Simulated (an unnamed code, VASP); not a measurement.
## PtSeS (1T-PtSSe monolayer): VASP beside the unnamed code

Wanted: the spread between two codes on one cell, functional and k mesh. The structure shown is the start of the unnamed-code relaxation below; VASP solves that cell, so the two are compared at the walk's first step.

Program: the unnamed code. Level of theory: plane waves, with VASP 6.6.1 beside it; PBE with D3(BJ). Results are calculated unless marked as measured.

**1. Set-up**

The cell holds 3 atoms: 1 Se, 1 Pt and 1 S. Cell: a = 3.660 Å, b = 3.660 Å, c = 35.222 Å, α = 90.0°, β = 90.0°, γ = 120.0°. Vacuum lies along c.

**2. The unnamed code: relaxation, PBE with D3(BJ)**

The unnamed code runs on its default PAW (the set named soft_2) files.

The two programs are compared at the cell with which this relaxation starts, whose forces are those of its first step.

input.yaml reads:

```yaml
crystal:
  lattice:
    - [3.66, 0.0, 0.0]
    - [-1.83, 3.1696529779, 0.0]
    - [0.0, 0.0, 35.2224076465]
  atoms:
    - { symbol: Se, position: [0.6666666667, 0.3333333333, 0.4698713434] }
    - { symbol: Pt, position: [0.0, 0.0, 0.5047349583] }
    - { symbol: S, position: [0.3333333333, 0.6666666667, 0.5301286566] }
  periodic: [true, true, false]
kpoints:
  mp_grid: { grid: [12, 12, 1] }
hamiltonian:
  xc: pbe
  dispersion: d3bj
scf:
  occupations: { method: fermi_dirac, width: 0.05 }
  convergence: { dr2_threshold: 1.0e-09 }
relax:
  f_tol: 0.004
  max_steps: 90
  cell: {}
output:
  write_potential: true
  write_density: true
  volumetric_format: npy
```

Started as:

```
dft run input.yaml --threads 2 --pin off --max-ram 3072MiB --backend cpu --events-out ev --progress --plain --runs-dir out
```

Numbers of over 12 decimals in the logs are rounded to 6 here.

The log of the run:

```text
Warning: relax.cell: scf.convergence.dr2_threshold = 1e-9 eV is looser than the 2.041472275e-10 eV advised for a relaxation that steers and ends on the stress (1e-10 eV for each atom of the cell: 3, times the square of relax.cell.stress_2d_tol = 0.05 N/m over 12.1 Å (the atoms' height at the walk's start and 5 Å past either face), 4.125e-2 GPa, over a crystal's default 0.05). What an SCF threshold leaves in a stress goes as its square root, and in the free energy as the threshold itself, and one threshold admits the most on a small cell: [figures from the program's tests cut] Set scf.convergence.dr2_threshold to 2.041472275e-10 eV or tighter. [rest of the remark cut]
Engine: dft, x86_64-unknown-linux-gnu
Pseudopotentials: kind: paw
Pseudopotential: Se, paw, valence charge 16, recommended cutoff 420 eV (normal), Se.paw
Pseudopotential: Pt, paw, valence charge 18, recommended cutoff 420 eV (normal), Pt.paw
Pseudopotential: S, paw, valence charge 6, recommended cutoff 420 eV (normal), S.paw
Functional definition: PBE
  parameter kappa = 0.804
  parameter beta = 0.066725
  exchange = pbe_x(kappa = kappa, mu = beta*pi^2/3)
  correlation = pbe_c(beta = beta)
Crystal: 3 atoms, lattice volume = 408.613 Å³
Basis set: ecut = 420 eV, 7905 PW (Γ), exchange–correlation on 50×50×480 points (8 copies of the dense FFT grid, shifted against one another)
Bands: 24, of which v1, the nominal top of the filled ones, is band 20 counted from 1 (19 counted from 0)
Symmetry: 6 space group operations
Space group: P3m1 (ITA 156), of the structure as read, at distance tolerance 7.4e-5 Å
k-points: 19 of 144 (time reversal used)
Non-local potential: Se, projectors of the file, l = 0: 2, l = 1: 2, l = 2: 3, l = 3: 1
Non-local potential: Pt, projectors of the file, l = 0: 3, l = 1: 2, l = 2: 2, l = 3: 1
Non-local potential: S, projectors of the file, l = 0: 2, l = 1: 2, l = 2: 2
PAW form: soft (Blöchl's): semilocal exchange-correlation on the pseudo side does not see the compensation charge
PAW one-centre angular grid: Se, 590 points (default); XC on 64 Gauss nodes
PAW one-centre angular grid: Pt, 590 points (default); XC on 64 Gauss nodes
PAW one-centre angular grid: S, 110 points (default); XC on 64 Gauss nodes
Initial density: superposition of atomic densities (neutral atoms: chi_scale 0, normalization atom), corrected by the library's trained network
Initial wavefunctions: pseudopotential atomic-orbital guess
Functional: x = pbe(κ = 0.804, μ = 0.219515), c = pbe(β = 0.066725)
SCF iter   1: F=—  HF=-18895.484884 eV  |F-HF|=—  |Δ(HF+E_count)|=         —  Δρ=1.95e-3  dr2=2.99e-2  ethr=1.77e-3  ⟨swp⟩=14.8  Hψ=3785  notcnv=0
preconditioner: auto → Resta (q_TF=auto, 1.852 Å⁻¹)  ε∞=1.8  [insulator: Δε(μ)=1.067 eV  Ē_g=9.689 eV  σ=0.050 eV  W_gap=1.00  n_scr=20 (ndim 8)  ℏωp=8.6 eV  f_vac=0.830  D(μ)=0.00/eV (n_scr^D=0)  ε∞_Penn≈1.8  vacuum switching on, ρ_ref=6.8e-3 e/Å³]
SCF iter   2: F=—  HF=-18895.482461 eV  |F-HF|=—  |Δ(HF+E_count)|=   2.42e-3  Δρ=1.32e-3  dr2=3.08e-2  ethr=7.46e-5  ⟨swp⟩=4.0  Hψ=1167  notcnv=0
SCF iter   3: F=—  HF=-18895.480631 eV  |F-HF|=—  |Δ(HF+E_count)|=   1.83e-3  Δρ=7.62e-4  dr2=1.35e-2  ethr=7.46e-5  ⟨swp⟩=3.5  Hψ=855  notcnv=0
SCF iter   4: F=—  HF=-18895.479571 eV  |F-HF|=—  |Δ(HF+E_count)|=   1.06e-3  Δρ=4.01e-4  dr2=2.51e-3  ethr=3.37e-5  ⟨swp⟩=2.4  Hψ=595  notcnv=0
SCF iter   5: F=—  HF=-18895.479438 eV  |F-HF|=—  |Δ(HF+E_count)|=   1.33e-4  Δρ=1.28e-4  dr2=8.20e-5  ethr=6.27e-6  ⟨swp⟩=3.0  Hψ=727  notcnv=0
SCF iter   6: F=—  HF=-18895.479469 eV  |F-HF|=—  |Δ(HF+E_count)|=   3.10e-5  Δρ=3.96e-5  dr2=3.81e-6  ethr=2.05e-7  ⟨swp⟩=3.3  Hψ=1003  notcnv=0
SCF iter   7: F=—  HF=-18895.479529 eV  |F-HF|=—  |Δ(HF+E_count)|=   6.01e-5  Δρ=1.16e-5  dr2=6.25e-7  ethr=9.54e-9  ⟨swp⟩=3.2  Hψ=1012  notcnv=0
SCF iter   8: F=—  HF=-18895.479530 eV  |F-HF|=—  |Δ(HF+E_count)|=   3.76e-7  Δρ=2.87e-6  dr2=5.51e-8  ethr=1.56e-9  ⟨swp⟩=3.3  Hψ=975  notcnv=0
SCF iter   9: F=—  HF=-18895.479530 eV  |F-HF|=—  |Δ(HF+E_count)|=   2.93e-8  Δρ=8.56e-7  dr2=2.74e-9  ethr=1.38e-10  ⟨swp⟩=3.7  Hψ=962  notcnv=0
SCF iter  10: F=-18895.479530 eV  HF=-18895.479530 eV  |F-HF|=2.09e-9  |Δ(HF+E_count)|=   8.76e-9  Δρ=2.21e-7  dr2=2.19e-10  ethr=2.50e-12  ⟨swp⟩=12.7  Hψ=3693  notcnv=0
SCF 1 converged in 10 iterations: F = -18895.479530 eV  dr2 = 2.19e-10
[...]
SCF iter   7: F=—  HF=-18896.108220 eV  |F-HF|=—  |Δ(HF+E_count)|=   3.56e-9  Δρ=1.08e-6  dr2=6.32e-9  ethr=5.57e-11  ⟨swp⟩=3.2  Hψ=1003  notcnv=0
SCF iter   8: F=—  HF=-18896.108220 eV  |F-HF|=—  |Δ(HF+E_count)|=  5.46e-10  Δρ=4.96e-7  dr2=1.18e-9  ethr=1.58e-11  ⟨swp⟩=3.2  Hψ=806  notcnv=0
SCF iter   9: F=-18896.108220 eV  HF=-18896.108220 eV  |F-HF|=1.60e-10  |Δ(HF+E_count)|=  1.16e-10  Δρ=1.55e-7  dr2=1.15e-10  ethr=2.50e-12  ⟨swp⟩=10.6  Hψ=3176  notcnv=0
SCF 5 converged in 9 iterations: F = -18896.108220 eV  dr2 = 1.15e-10
relax step   5: F+E_penalty+E_count = -18896.10821962 eV  Δ(F+E_penalty+E_count) = -8.207e-5 eV  max|allowed force component| = 2.827e-3 eV/Å  Δτ_max = 0.0000 Å  P = -0.001 N/m  Ω = 400.216 Å³  energy of the carried Pulay correction = +2.864e-4 eV  fix = [c, alpha, beta]  reactions: c -0.000 N/m  (9 SCF iters, accepted)
Initial wavefunctions: pseudopotential atomic-orbital guess (no wavefunctions were taken with the density)
iter 1 solved again at ethr=6.47e-7 eV; its pass at ethr=3.10e-3 eV (dr2=2.59e-4 eV) is discarded
SCF iter   1: F=—  HF=-18896.107855 eV  |F-HF|=—  |Δ(HF+E_count)|=         —  Δρ=1.44e-5  dr2=1.40e-7  ethr=6.47e-7  ⟨swp⟩=5.2  Hψ=5184  notcnv=0
eigensolver tolerance schedule: the retry pair's looser diagonalisation over-reported the residual by 1844.21 of it (diagonalisation noise at 0.63 of the residual, at the tolerance the schedule requests for it); recorded, not acted on — ethr = c·dr2/N_el stays at c = 1.0e-1
preconditioner: auto → Resta (q_TF=auto, 1.859 Å⁻¹)  ε∞=1.9  [insulator: Δε(μ)=1.552 eV  Ē_g=8.991 eV  σ=0.050 eV  W_gap=1.00  n_scr=20 (ndim 8)  ℏωp=8.7 eV  f_vac=0.819  D(μ)=0.00/eV (n_scr^D=0)  ε∞_Penn≈1.9  vacuum switching on, ρ_ref=5.9e-3 e/Å³]
SCF iter   2: F=—  HF=-18896.107981 eV  |F-HF|=—  |Δ(HF+E_count)|=   1.26e-4  Δρ=7.49e-6  dr2=3.70e-8  ethr=3.51e-10  ⟨swp⟩=5.0  Hψ=1587  notcnv=0
SCF iter   3: F=—  HF=-18896.107981 eV  |F-HF|=—  |Δ(HF+E_count)|=   2.53e-8  Δρ=2.06e-6  dr2=6.70e-8  ethr=9.24e-11  ⟨swp⟩=2.8  Hψ=912  notcnv=0
SCF iter   4: F=—  HF=-18896.107981 eV  |F-HF|=—  |Δ(HF+E_count)|=   2.02e-9  Δρ=1.26e-6  dr2=4.81e-8  ethr=9.24e-11  ⟨swp⟩=2.9  Hψ=739  notcnv=0
SCF iter   5: F=—  HF=-18896.107981 eV  |F-HF|=—  |Δ(HF+E_count)|=   2.99e-9  Δρ=6.44e-7  dr2=6.24e-9  ethr=9.24e-11  ⟨swp⟩=1.7  Hψ=566  notcnv=0
SCF iter   6: F=-18896.107981 eV  HF=-18896.107981 eV  |F-HF|=6.48e-10  |Δ(HF+E_count)|=  4.73e-10  Δρ=2.51e-7  dr2=2.97e-10  ethr=2.50e-12  ⟨swp⟩=13.6  Hψ=3896  notcnv=0
SCF 6 converged in 6 iterations: F = -18896.107981 eV  dr2 = 2.97e-10
relax step   6: F+E_penalty+E_count = -18896.10798100 eV  Δ(F+E_penalty+E_count) = +2.386e-4 eV  max|allowed force component| = 2.795e-3 eV/Å  Δτ_max = 0.0000 Å  P = -0.004 N/m  Ω = 400.216 Å³  fix = [c, alpha, beta]  reactions: c -0.000 N/m  stress off target by 3.97e-3 N/m on what of the cell is left free  SCF on the basis re-selected at this cell (its energy is not comparable with the rows above)  (6 SCF iters)
basis re-selected at this cell: Δ(F+E_penalty+E_count) = +2.386e-4 eV, ΔP = -0.003 N/m vs the last step (what re-selecting the basis moved, of the pressure what is left beyond the Pulay correction that the steps carried, after the strain that the cell walked since its last selection, with what the two solves' SCF thresholds leave and, on support functions, any second-order correction that the steps lacked; it is no m [...]
WARN: The output density's exchange-correlation potential varies sharply where the density is thin. Do not read a vacuum level from v_tot or v_xc, or from such a field of the output density. On a cell that repeats whose density bears no net charge and no dipole along the vacuum's axis use v_es (v_loc + v_h of the components); under efield.dipole_correction with no amplitude use v_es + v_field, which holds any externa [...]
SCF converged after 6 iterations
Free energy (F): -18896.107981 eV
Harris-Foulkes:  -18896.107981 eV  (|F-HF|=6.48e-10)
Internal energy: -18896.107981 eV  (E = F + TS)
E sigma→0 (E₀):  -18896.107981 eV
Entropy (-TS):   -0.000000 eV (-0.000 meV/atom)
Fermi energy:    -5.167530 eV
--- Per-component energies (eV) ---
  E_band       = -1330.008099
  E_kinetic    = 861.360767
  E_local      = -101683.948417  (includes V_loc(G=0)·N_el)
  E_nonlocal   = -367.983476
  E_hartree    = 50211.756093
  E_xc         = -462.671894
  E_vxc        = -487.865353  (∫ρ·V_xc dr)
  E_paw        = -11965.659104  (= ΣΔE_a)
  E_vpaw       = -75.084798  (= ΣTr[D̂ρ^β])
  E_aug_tail   = -0.000391  (compensation charges beyond the density's cutoff)
  E_ewald      = 44511.901014
  E_disp       = -0.862572  (pairwise vdW)
  E_smearing   = -0.000000  (= −TS)
  E_closure    = -0.000000  (closes the sum)
  Σ components = -18896.107981   (vs F -18896.107981, Δ=0.00e0)
--- Forces (eV/Å), atoms counted from 1 ---
  atom   1  Se     0.00000000     0.00000000    -0.00128892
  atom   2  Pt    -0.00000000    -0.00000000     0.00279521
  atom   3  S     -0.00000000    -0.00000000    -0.00150624
  max |Σ_I F_I| component: 4.45e-8 eV/Å
--- 2D stress c σ (N/m, compression-positive) ---
       -0.003967      -0.000000      -0.000000
       -0.000000      -0.003967      -0.000000
       -0.000000      -0.000000      -0.000000
  P = ½ c Tr σ = -0.0040 N/m
--- Band table (eV; the first three rows and the last of 19) ---
  k-point 0: bands = [... 16 lower, -7.1983, -6.5768, -6.0826, -6.0826, -2.8811, -2.8811, -1.2028, -0.3590]
  k-point 1: bands = [... 16 lower, -7.4075, -6.5697, -6.0610, -6.0114, -3.3516, -2.9983, -1.0033, -0.1930]
  k-point 2: bands = [... 16 lower, -7.8625, -6.4193, -6.0892, -5.9833, -4.1508, -3.2149, -0.5559, 0.1990]
  k-point 18: bands = [... 16 lower, -8.6358, -8.1490, -6.9693, -6.7056, -4.2887, -3.7910, 0.3960, 2.4205]
  the weakly bound empty levels are not read free of the cell's end (no_gap_told)
--- Relaxed structure (5 steps of the walk, 5 accepted, 1 SCFs on fresh bases) ---
  F+E_penalty+E_count = -18896.10798100 eV   max|allowed force component| = 2.795e-3 eV/Å   (the final SCF, on the basis selected at the relaxed cell)
  cell:  # Å, volume = 400.2163 Å³
    - [3.622201, 0, 0]
    - [-1.811100, 3.136918, 0]
    - [0, 0, 35.2224076465]
  atoms:
    - { symbol: Se, position: [0.666667, 0.333333, 0.464428] }
    - { symbol: Pt, position: [-2.704124785021349e-18, -7.726070814346682e-19, 0.502856] }
    - { symbol: S, position: [0.333333, 0.666667, 0.537451] }
```

It took 31 s on 2 threads of Intel Xeon 6975P-C (Granite Rapids), shared host; peak memory 0.71 GiB.

Reading the cycles: dr2 is the Hartree energy of the density residual (eV), the measure of convergence; HF is the Harris–Foulkes estimate of the energy, which meets the free energy F at convergence.

(Continued in part 2 of 2.)

[Lines on the potential files, build, host, timing and source positions are cut from VASP's logs without a mark.]

[Logs are printed without paths, hosts, clocks, repeated set-up lines and the standing remarks that a program may print on its own settings, such as how far it seeks lower states.]

[Hosts, paths, dates, database ids (printed as entryN), source tags and the programs' standing remarks are cut or masked in the printed files.]

[VASP runs that did not converge can be left out without a line of their own.]
